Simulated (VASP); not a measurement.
Level of theory: PBE GGA with D3 dispersion (Becke-Johnson damping), VASP's PBE PAW potentials (set 64) (plane waves; VASP).

VASP ran on this input.

File POSCAR:
```
NbN
1.0
  0.0000000000   2.1460116408   2.1460116408
  2.1460116408   0.0000000000   2.1460116408
  2.1460116408   2.1460116408   0.0000000000
Nb N
1 1
Cartesian
  0.0000000000   0.0000000000   0.0000000000
  2.1460116408   2.1460116408   2.1460116408
```

INCAR:
```
! general
SYSTEM =NbN
PREC   =Accurate
ENCUT  =520
LREAL  =.FALSE.   ! projection in real space or not
LASPH  =.TRUE.   ! aspherical one-centre terms

! electronic loop
EDIFF  =1E-7   ! SCF stop (eV)
NELM   =100
ALGO   =Normal   ! blocked Davidson
LMAXMIX=4

! smearing
ISMEAR =1
SIGMA  =0.1

! functional
GGA    =PE
IVDW   =12

! ions
ISIF   =2   ! forces and stress, cell fixed

! output
LWAVE  =.FALSE.
LCHARG =.FALSE.
```

KPOINTS:
```
Automatic mesh
0
Gamma
14 14 14
0 0 0
```

POTCAR, in this order: Nb_sv N (PBE.64 set). Program: vasp_std.

Output

File OSZICAR:
```
       N       E                     dE             d eps       ncg     rms          rms(c)
DAV:   1     0.172570598592E+03    0.17257E+03   -0.10586E+04  2712   0.148E+03
DAV:   2    -0.137206794235E+02   -0.18629E+03   -0.17987E+03  3189   0.510E+02
DAV:   3    -0.232173432562E+02   -0.94967E+01   -0.90450E+01  3776   0.984E+01
DAV:   4    -0.237876537342E+02   -0.57031E+00   -0.56890E+00  4057   0.238E+01
DAV:   5    -0.238059718249E+02   -0.18318E-01   -0.18310E-01  4013   0.329E+00    0.139E+01
DAV:   6    -0.204598302763E+02    0.33461E+01   -0.14780E+01  4344   0.392E+01    0.477E+00
DAV:   7    -0.203703852635E+02    0.89445E-01   -0.63423E-01  3729   0.939E+00    0.309E+00
DAV:   8    -0.203650146276E+02    0.53706E-02   -0.15439E-01  3714   0.418E+00    0.935E-01
DAV:   9    -0.203609860145E+02    0.40286E-02   -0.37682E-02  3695   0.183E+00    0.466E-01
DAV:  10    -0.203611344349E+02   -0.14842E-03   -0.24854E-03  3852   0.683E-01    0.184E-01
DAV:  11    -0.203610260947E+02    0.10834E-03   -0.70861E-04  3489   0.272E-01    0.379E-02
DAV:  12    -0.203610248856E+02    0.12091E-05   -0.30577E-05  3707   0.740E-02    0.722E-03
DAV:  13    -0.203610249534E+02   -0.67800E-07   -0.12568E-06  4317   0.126E-02    0.550E-03
DAV:  14    -0.203610253806E+02   -0.42725E-06   -0.29313E-07  2745   0.814E-03    0.256E-03
DAV:  15    -0.203610254404E+02   -0.59729E-07   -0.93401E-08  1782   0.397E-03
   1 F= -.21456508E+02 E0= -.21456268E+02  d E =-.718051E-03
```

OUTCAR:
```
------------------------ aborting loop because EDIFF is reached ----------------------------------------
 Edisp (eV)   -1.09548
  FORCE on cell =-STRESS in cart. coord.  units (eV):
  Direction    XX          YY          ZZ          XY          YZ          ZX
  --------------------------------------------------------------------------------------
  Total       2.87597     2.87597     2.87597    -0.00000    -0.00000    -0.00000
  in kB     233.11406   233.11406   233.11406    -0.00000    -0.00000    -0.00000
  external pressure =      233.11 kB  Pullay stress =        0.00 kB
  volume of cell :       19.77
      direct lattice vectors                 reciprocal lattice vectors
     0.000000000  2.146011641  2.146011641    -0.232990348  0.232990348  0.232990348
     2.146011641  0.000000000  2.146011641     0.232990348 -0.232990348  0.232990348
     2.146011641  2.146011641  0.000000000     0.232990348  0.232990348 -0.232990348
  FREE ENERGIE OF THE ION-ELECTRON SYSTEM (eV)
  ---------------------------------------------------
  free  energy   TOTEN  =       -21.4565078112 eV

  energy  without entropy=      -21.4557897598  energy(sigma->0) =      -21.45626846
```
(Selected blocks of OUTCAR.)

OUTCAR:
```
 val. band max:       15.1072856573   @ k =  -0.2857   0.3571   0.1429

 cond. band min:      15.1852686416   @ k =   0.2143   0.1429   0.0000


 Fermi energy:        15.1134175528

 k-point     1 :       0.0000    0.0000    0.0000
  band No.  band energies     occupation
      1     -41.2216      2.00000
      2     -16.7900      2.00000
      3     -16.7900      2.00000
      4     -16.7900      2.00000
      5      -2.9195      2.00000
      6      11.6093      2.00000
      7      11.6093      2.00000
      8      11.6093      2.00000
      9      12.9581      2.00000
     10      12.9581      2.00000
     11      12.9581      2.00000
     12      15.0219      2.02801
     13      15.0219      2.02801

 k-point     2 :       0.0714    0.0000    0.0000
  band No.  band energies     occupation
      1     -41.2125      2.00000
      2     -16.8646      2.00000
      3     -16.7957      2.00000
      4     -16.7957      2.00000
      5      -2.7895      2.00000
      6      10.9794      2.00000
      7      11.1084      2.00000
      8      11.1084      2.00000
      9      13.1642      2.00000
     10      13.1642      2.00000
     11      13.3076      2.00000
     12      15.5893     -0.00000
     13      15.5893     -0.00000

 k-point     3 :       0.1429    0.0000    0.0000
  band No.  band energies     occupation
      1     -41.1871      2.00000
      2     -17.0686      2.00000
      3     -16.8117      2.00000
      4     -16.8117      2.00000
      5      -2.4235      2.00000
      6       9.8170      2.00000
      7      10.1971      2.00000
      8      10.1971      2.00000
      9      13.6111      2.00000
     10      13.6111      2.00000
     11      13.7956      2.00000
     12      16.8503     -0.00000
     13      16.8503     -0.00000

 k-point     4 :       0.2143    0.0000    0.0000
  band No.  band energies     occupation
      1     -41.1501      2.00000
      2     -17.3518      2.00000
      3     -16.8345      2.00000
...
```

The compound is NbN in the rock salt structure, the cubic δ form, which competes with hexagonal ones. This cell is one point of a volume scan, at 0.94 of the reference volume. VASP warned that the highest band is occupied, so more bands are needed.
